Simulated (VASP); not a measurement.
# Driving VASP from ASE on TiSb2, part 2 of 4

Do ASE scripts that read TiSb2 from different structure formats give one answer, and do several routes find one equilibrium volume? All runs use PBEsol. Left out of this account: 1 further run (self-consistent run: a reference on another mesh). The start is a cell from a database of measured crystal structures.

VASP 6.6.1; PBEsol; plane waves and PAW (Ti_sv, Sb).

So far. Step 2 (Total energy, forces and stress (PBEsol, through ASE)): The pressure is -2.26 GPa and the largest force 0.188 eV/Å, so the cell is not at a minimum at these settings.

**3. Total energy, forces and stress (PBEsol, through ASE), try 2**

System of this step: TiSb2. It takes space group I4/mcm (No. 140, tetragonal). The conventional cell has a = 6.660 Å, b = 6.660 Å, c = 5.818 Å, α = 90.00°, β = 90.00°, γ = 90.00°. Nearest to Ti lie 2 Ti at 2.91 Å and 8 Sb at 2.92 Å. Sb has 1 Sb at 2.85 Å and 4 Ti at 2.92 Å nearest. Farther neighbours are not listed.

The single point through ASE, with the structure read from a CIF with its space group. The file expands to the conventional cell of 12 atoms, on a 4×4×4 mesh.

run.py reads:

```python
import numpy as np
from ase.calculators.vasp import Vasp
from ase.io import read
from ase.dft.bandgap import bandgap

atoms = read('TiSb2.cif')

calc = Vasp(
    xc='pbesol',
    pp='PBE',
    prec='Accurate',
    encut=400,
    ediff=1e-06,
    nelm=100,
    ismear=-1,
    sigma=0.05,
    lreal=False,
    algo='Normal',
    nbands=56,
    lasph=True,
    lorbit=11,
    lwave=False,
    lcharg=False,
    kpar=4,
    isif=2,
    pp_version='64',
    setups={'Ti': '_sv', 'Sb': ''},
    kpts=(4, 4, 4),
    gamma=True,
    txt='vasp.out',
)
atoms.calc = calc

print("energy (eV):", round(atoms.get_potential_energy(), 6))
print("Fermi level (eV):", round(calc.get_fermi_level(), 4))
print("forces (eV/A):")
print(np.round(atoms.get_forces(), 4))
print("stress (GPa, Voigt, tension positive):", np.round(atoms.get_stress() * 160.21766, 3))
gap, p1, p2 = bandgap(calc, direct=False)
print("gap on the mesh (eV):", round(gap, 4))
```

TiSb2.cif reads:

```cif
data_TiSb2
_cell_length_a 6.66000000
_cell_length_b 6.66000000
_cell_length_c 5.81800000
_cell_angle_alpha 90.00000000
_cell_angle_beta 90.00000000
_cell_angle_gamma 90.00000000
_space_group_name_H-M_alt 'I4/mcm'
_space_group_name_Hall '-I 4 2c'
_space_group_IT_number 140
loop_
_space_group_symop_operation_xyz
'x,y,z'
'-x,-y,-z'
'-y,x,z'
'y,-x,-z'
'-x,-y,z'
'x,y,-z'
'y,-x,z'
'-y,x,-z'
'x,-y,-z+1/2'
'-x,y,z+1/2'
'-y,-x,-z+1/2'
'y,x,z+1/2'
'-x,y,-z+1/2'
'x,-y,z+1/2'
'y,x,-z+1/2'
'-y,-x,z+1/2'
'x+1/2,y+1/2,z+1/2'
'-x+1/2,-y+1/2,-z+1/2'
'-y+1/2,x+1/2,z+1/2'
'y+1/2,-x+1/2,-z+1/2'
'-x+1/2,-y+1/2,z+1/2'
'x+1/2,y+1/2,-z+1/2'
'y+1/2,-x+1/2,z+1/2'
'-y+1/2,x+1/2,-z+1/2'
'x+1/2,-y+1/2,-z'
'-x+1/2,y+1/2,z'
'-y+1/2,-x+1/2,-z'
'y+1/2,x+1/2,z'
'-x+1/2,y+1/2,-z'
'x+1/2,-y+1/2,z'
'y+1/2,x+1/2,-z'
'-y+1/2,-x+1/2,z'
loop_
_atom_site_label
_atom_site_type_symbol
_atom_site_symmetry_multiplicity
_atom_site_Wyckoff_symbol
_atom_site_fract_x
_atom_site_fract_y
_atom_site_fract_z
_atom_site_occupancy
Ti1 Ti 4 a 0.0000000000 0.0000000000 0.2500000000 1
Sb1 Sb 8 h 0.1515600000 0.6515600000 0.0000000000 1
```

Potentials, in the order of the species: Ti_sv and Sb (PBE family, release 64).

On the command line:

```console
export ASE_VASP_COMMAND="mpirun -np 4 vasp_std"
python run.py
```

What it wrote:

```text
energy (eV): -75.447847
Fermi level (eV): 9.5723
forces (eV/A):
[[-0.     -0.     -0.    ]
 [ 0.     -0.     -0.    ]
 [ 0.     -0.     -0.    ]
 [-0.     -0.     -0.    ]
 [ 0.1213  0.1213  0.    ]
 [-0.1213 -0.1213  0.    ]
 [-0.1213  0.1213 -0.    ]
 [ 0.1213 -0.1213  0.    ]
 [ 0.1213 -0.1213 -0.    ]
 [-0.1213  0.1213 -0.    ]
 [-0.1213 -0.1213  0.    ]
 [ 0.1213  0.1213 -0.    ]]
stress (GPa, Voigt, tension positive): [ 1.675  1.675  3.505 -0.     0.    -0.   ]
gap on the mesh (eV): 0.0
```

Run time: 82 s. Hardware: 4 MPI ranks of AMD EPYC 7R43, shared host; peak memory 1.3 GiB.

The INCAR that ASE wrote:

```
ENCUT = 400.000000
SIGMA = 0.050000
EDIFF = 1.00e-06
ALGO = Normal
GGA = PS
PREC = Accurate
ISIF = 2
ISMEAR = -1
KPAR = 4
LORBIT = 11
NBANDS = 56
NELM = 100
LASPH = .TRUE.
LCHARG = .FALSE.
LWAVE = .FALSE.
LREAL = .FALSE.
```

The KPOINTS that ASE wrote:

```
KPOINTS created by Atomic Simulation Environment
0
Gamma
4 4 4
0 0 0
```

VASP's own log, vasp.out:

```text
[banner, memory and clock lines left out]
running    4 mpi-ranks, on    1 nodes
 distrk:  each k-point on    1 cores,    4 groups
 distr:  one band on    1 cores,    1 groups

 POSCAR found type information on POSCAR TiSb
 POSCAR found :  2 types and      12 ions
 [... a notice as in an earlier step ...]

 LDA part: xc-table for (Slater+PW92), standard interpolation
 POSCAR, INCAR and KPOINTS ok, starting setup
 FFT: planning ... GRIDC
 FFT: planning ... GRID_SOFT
 FFT: planning ... GRID
 WAVECAR not read
 entering main loop
       N       E                     dE             d eps       ncg     rms          rms(c)
DAV:   1     0.843204276479E+03    0.84320E+03   -0.32906E+04  2040   0.126E+03
DAV:   2     0.356717223229E+02   -0.80753E+03   -0.78414E+03  2152   0.402E+02
DAV:   3    -0.685604878144E+02   -0.10423E+03   -0.10231E+03  3032   0.132E+02
DAV:   4    -0.801982353232E+02   -0.11638E+02   -0.11563E+02  3112   0.371E+01
DAV:   5    -0.809954811849E+02   -0.79725E+00   -0.79662E+00  2928   0.880E+00    0.205E+01
DAV:   6    -0.785616663424E+02    0.24338E+01   -0.79875E+01  2960   0.383E+01    0.124E+01
DAV:   7    -0.757824221781E+02    0.27792E+01   -0.33005E+01  2720   0.239E+01    0.722E+00
DAV:   8    -0.754476529688E+02    0.33477E+00   -0.25145E+00  2576   0.771E+00    0.109E+00
DAV:   9    -0.754584879201E+02   -0.10835E-01   -0.15481E-01  2928   0.154E+00    0.911E-01
DAV:  10    -0.754574353999E+02    0.10525E-02   -0.33332E-02  2992   0.110E+00    0.186E-01
DAV:  11    -0.754569347263E+02    0.50067E-03   -0.40697E-03  2680   0.356E-01    0.664E-02
DAV:  12    -0.754569244402E+02    0.10286E-04   -0.17237E-04  2960   0.525E-02    0.132E-02
DAV:  13    -0.754569221051E+02    0.23352E-05   -0.11914E-05  2608   0.120E-02    0.431E-03
DAV:  14    -0.754569220180E+02    0.87078E-07   -0.22377E-06  1912   0.829E-03
   1 F= -.75456922E+02 E0= -.75447847E+02  d E =-.181491E-01
```

From OUTCAR (step 3):

```text
  LATTYP: Found a simple tetragonal cell.
 ALAT       =     6.6600000000
 C/A-ratio  =     0.8735735736

 Found     18 irreducible k-points:

   k-points           NKPTS =     18   k-points in BZ     NKDIM =     18   number of bands    NBANDS=     56

   dimension x,y,z NGX =    48 NGY =   48 NGZ =   40
   dimension x,y,z NGXF=    96 NGYF=   96 NGZF=   80

   ENCUT  =  400.0 eV  29.40 Ry    5.42 a.u.  10.86 10.86  9.49*2*pi/ulx,y,z

   NELECT =      88.0000    total number of electrons

 E-fermi :   9.5723

 k-point     1 :       0.0000    0.0000    0.0000
  band No.  band energies     occupation
    ...
     39       7.9699      2.00000
     40       8.7209      2.00000
     41       8.7723      2.00000
     42       9.0746      1.99990
     43       9.1476      1.99959
     44       9.9574      0.00090
     45      10.1223      0.00003
     46      10.1223      0.00003
     47      10.2090      0.00001
     48      10.3447      0.00000
    ...

 k-point     2 :       0.2500    0.0000    0.0000
  band No.  band energies     occupation
    ...
     40       8.2553      2.00000
     41       8.6537      2.00000
     42       8.8478      2.00000
     43       9.0126      1.99997
     44       9.0952      1.99986
     45      10.1095      0.00004
     46      10.3536      0.00000
     47      10.4877      0.00000
     48      10.5009      0.00000
     49      10.6712      0.00000
    ...

  Total       -2.6984774     -2.6984774     -5.6453873      0.0000000      0.0000000     -0.0000000
  in kB      -16.7535632    -16.7535632    -35.0495258      0.0000000      0.0000000     -0.0000000
  external PRESSURE =     -22.8522174 kB  Pullay stress =       0.0000000 kB

  energy-cutoff  :      400.00
  volume of cell :      258.06
      direct lattice vectors                 reciprocal lattice vectors
     6.660000000  0.000000000  0.000000000     0.150150150  0.000000000  0.000000000
     0.000000000  6.660000000  0.000000000     0.000000000  0.150150150  0.000000000
     0.000000000  0.000000000  5.818000000     0.000000000  0.000000000  0.171880371

 POSITION                                       TOTAL-FORCE (eV/Angst)
 -----------------------------------------------------------------------------------
      0.00000      0.00000      1.45450        -0.000000     -0.000000     -0.000000
      0.00000      0.00000      4.36350         0.000000     -0.000000     -0.000000
      3.33000      3.33000      4.36350         0.000000     -0.000000     -0.000000
      3.33000      3.33000      1.45450        -0.000000     -0.000000     -0.000000
      1.00939      4.33939      0.00000         0.121259      0.121259      0.000000
      5.65061      2.32061      0.00000        -0.121259     -0.121259      0.000000
      2.32061      1.00939      0.00000        -0.121259      0.121259     -0.000000
      4.33939      5.65061      0.00000         0.121259     -0.121259      0.000000
      1.00939      2.32061      2.90900         0.121259     -0.121259     -0.000000
      5.65061      4.33939      2.90900        -0.121259      0.121259     -0.000000
      2.32061      5.65061      2.90900        -0.121259     -0.121259      0.000000
      4.33939      1.00939      2.90900         0.121259      0.121259     -0.000000
 -----------------------------------------------------------------------------------
    total drift:                               -0.000000     -0.000000     -0.000000

  FREE ENERGIE OF THE ION-ELECTRON SYSTEM (eV)
  ---------------------------------------------------
  free  energy   TOTEN  =       -75.4569220180 eV

  energy  without entropy=      -75.4387729452  energy(sigma->0) =      -75.44784748

 total charge
# of ion       s       p       d       tot
------------------------------------------
    1        2.156   6.098   1.995  10.250
    2        2.156   6.098   1.995  10.250
    3        2.156   6.098   1.995  10.250
    4        2.156   6.098   1.995  10.250
    5        1.155   1.252   0.046   2.453
    6        1.155   1.252   0.046   2.453
    7        1.155   1.252   0.046   2.453
    8        1.155   1.252   0.046   2.453
    9        1.155   1.252   0.046   2.453
   10        1.155   1.252   0.046   2.453
   11        1.155   1.252   0.046   2.453
   12        1.155   1.252   0.046   2.453
--------------------------------------------------
tot         17.865  34.407   8.352  60.624

[... 2 parts as in an earlier step ...]

[... 7 further parts left out ...]
```

The k-mesh is coarse for a metal.

This step gave:

```
electrons               : 88
bands                   : 56
irreducible k-points    : 18
free energy (TOTEN)     : -75.4569 eV
energy at zero smearing : -75.4478 eV
Fermi energy            : 9.572 eV
pressure                : -2.285 GPa
```

Force by atom:

```tsv
atom	x (eV/Å)	y (eV/Å)	z (eV/Å)	size
Ti1	0.000	0.000	0.000	0.000
Ti2	0.000	0.000	0.000	0.000
Ti3	0.000	0.000	0.000	0.000
Ti4	0.000	0.000	0.000	0.000
Sb5	0.121	0.121	0.000	0.171
Sb6	-0.121	-0.121	0.000	0.171
Sb7	-0.121	0.121	0.000	0.171
Sb8	0.121	-0.121	0.000	0.171
Sb9	0.121	-0.121	0.000	0.171
Sb10	-0.121	0.121	0.000	0.171
Sb11	-0.121	-0.121	0.000	0.171
Sb12	0.121	0.121	0.000	0.171
```

The energy lies -3.32 meV an atom from the first script, since this cell and mesh sample the zone at other points.

(Part 2 of 4 ends here.)

[Lines on the potential files, build, host, timing and source positions are cut from VASP's logs without a mark.]

[Logs are printed without paths, hosts, clocks, repeated set-up lines and the standing remarks that a program may print on its own settings, such as how far it seeks lower states.]

[Hosts, paths, dates, database ids (printed as entryN), source tags and the programs' standing remarks are cut or masked in the printed files.]

[A measured line is paired with the nearest computed mode of its activity, which favours agreement.]

[In band tables of VASP the shares of atoms and orbitals are scaled to a sum of 1 inside the atoms' spheres.]
